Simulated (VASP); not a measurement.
Output of a VASP run:

File OSZICAR:
```
       N       E                     dE             d eps       ncg     rms          rms(c)
DAV:   1     0.353028389572E+02    0.35303E+02   -0.61584E+03  1876   0.126E+03
DAV:   2    -0.891348453333E+01   -0.44216E+02   -0.43147E+02  2050   0.221E+02
DAV:   3    -0.101389228571E+02   -0.12254E+01   -0.12226E+01  2479   0.346E+01
DAV:   4    -0.101518703619E+02   -0.12948E-01   -0.12941E-01  2468   0.352E+00
DAV:   5    -0.101519769207E+02   -0.10656E-03   -0.10656E-03  2409   0.179E-01    0.455E+00
DAV:   6    -0.963021495355E+01    0.52176E+00   -0.28495E+00  1885   0.131E+01    0.143E+00
DAV:   7    -0.963412905043E+01   -0.39141E-02   -0.19551E-02  2402   0.159E+00    0.866E-01
DAV:   8    -0.964088896787E+01   -0.67599E-02   -0.17151E-02  2524   0.176E+00    0.106E-01
DAV:   9    -0.964096678303E+01   -0.77815E-04   -0.84249E-04  2040   0.329E-01    0.436E-02
DAV:  10    -0.964104254600E+01   -0.75763E-04   -0.16183E-04  2036   0.123E-01    0.629E-03
DAV:  11    -0.964104542072E+01   -0.28747E-05   -0.20835E-06  2581   0.200E-02    0.180E-03
DAV:  12    -0.964104532945E+01    0.91270E-07   -0.51694E-07  2021   0.865E-03
   1 F= -.96410453E+01 E0= -.96410453E+01  d E =-.169672E-11
```

OUTCAR:
```
------------------------ aborting loop because EDIFF is reached ----------------------------------------
  FORCE on cell =-STRESS in cart. coord.  units (eV):
  Direction    XX          YY          ZZ          XY          YZ          ZX
  --------------------------------------------------------------------------------------
  Total        0.0197483     -0.0170837     -0.0170837      0.0000000      0.0000000      0.0000000
  in kB        1.8974583     -1.6414380     -1.6414380      0.0000000      0.0000000      0.0000000
  external PRESSURE =      -0.4618059 kB  Pullay stress =       0.0000000 kB
  volume of cell :       16.68
      direct lattice vectors                 reciprocal lattice vectors
     0.000000000  2.027743114  2.027743114    -0.246579558  0.246579558  0.246579558
     2.027743114  0.000000000  2.027743114     0.246579558 -0.246579558  0.246579558
     2.027743114  2.027743114  0.000000000     0.246579558  0.246579558 -0.246579558
 POSITION                                       TOTAL-FORCE (eV/Angst)
 -----------------------------------------------------------------------------------
      0.00000      0.00000      0.00000         0.076125      0.000000      0.000000
      2.07774      2.02774      2.02774        -0.076125      0.000000      0.000000
 -----------------------------------------------------------------------------------
    total drift:                               -0.000116     -0.000000     -0.000000
  FREE ENERGIE OF THE ION-ELECTRON SYSTEM (eV)
  ---------------------------------------------------
  free  energy   TOTEN  =        -9.6410453295 eV

  energy  without entropy=       -9.6410453295  energy(sigma->0) =       -9.64104533
```
(Selected blocks of OUTCAR.)

**POSCAR**
```
LiF
1
    0.0000000000     2.0277431141     2.0277431141
    2.0277431141     0.0000000000     2.0277431141
    2.0277431141     2.0277431141     0.0000000000
Li F
1 1
Direct
  0.0000000000   0.0000000000   0.0000000000
  0.4876710221   0.5123289779   0.5123289779
```

### Question
Reconstruct the remaining input files.

### Answer
One answer among several that fit: the input of the run itself, PBE GGA, plane waves, VASP's PBE PAW potentials (set 64).

**INCAR**
```
# general
SYSTEM=LiF
PREC  =Accurate
ENCUT =600   # plane-wave cut-off (eV)
LREAL =.FALSE.   # projection in real space or not
LASPH =.TRUE.

# electronic loop
EDIFF =1E-7   # SCF stop (eV)
NELM  =100   # most electronic steps
ALGO  =Normal   # blocked Davidson

# smearing
ISMEAR=0
SIGMA =0.05   # width (eV)

# functional
GGA   =PE   # PBE

# ions
ISIF  =2

# output
LWAVE =.FALSE.
LCHARG=.FALSE.
```

### KPOINTS
```
K-points
0
Gamma
 10 10 10
```

POTCAR, in this order: Li_sv F (PBE.64 set). Program: vasp_std.

The compound is LiF in the rock salt structure. This cell was strained or had an atom moved on purpose.
